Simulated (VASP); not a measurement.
Here is the system:

```
CELL_PARAMETERS angstrom
      2.50920     1.44869     4.43138
     -2.50920     1.44869     4.43138
      0.00000    -2.89737     4.43138
ATOMIC_POSITIONS crystal
  Mg 0.50000 0.50000 0.50000
  Co 0.00000 0.00000 0.00000
  F  0.87361 0.24020 0.64564
  F  0.12639 0.75980 0.35436
  F  0.64564 0.87361 0.24020
  F  0.35436 0.12639 0.75980
  F  0.24020 0.64564 0.87361
  F  0.75980 0.35436 0.12639
```

Computed with LDA (Ceperley-Alder, Perdew-Zunger), VASP's LDA PAW potentials (set 64) (plane waves; VASP). Settings: 400 eV cut-off, 4×4×4 Γ-centred mesh, Fermi-Dirac smearing of 0.010 eV, potentials Mg Co F.

At this cut-off the stress carries a Pulay error, which pulls relaxed volumes low. The run has a spin-polarised start. With one Co per cell the order is ferromagnetic. The run ended in a high-spin state with 5.16 μB per cell; low-spin states and other spin orders were not tried, and they could change the forces and stress.

Q: Give the force on each atom (eV/Å).

A: 
```
atom      Fx      Fy      Fz
----  ------  ------  ------
Mg1    0.000   0.000   0.000
Co2    0.000   0.000   0.000
F3    -0.109  -0.022  -0.057
F4     0.109   0.022   0.057
F5     0.073  -0.084  -0.057
F6    -0.073   0.084   0.057
F7     0.036   0.105  -0.057
F8    -0.036  -0.105   0.057
```

Q: Give the stress tensor in GPa (positive for a compressed cell).

A: 
```
-13.79    0.00    0.00
  0.00  -13.79    0.00
  0.00    0.00  -13.99
```
The pressure is its mean diagonal, -13.86 GPa.

The structure comes from a computed database's MgCoF6 entry; how it stands against other phases isn't given here. The cell was not relaxed at this level.
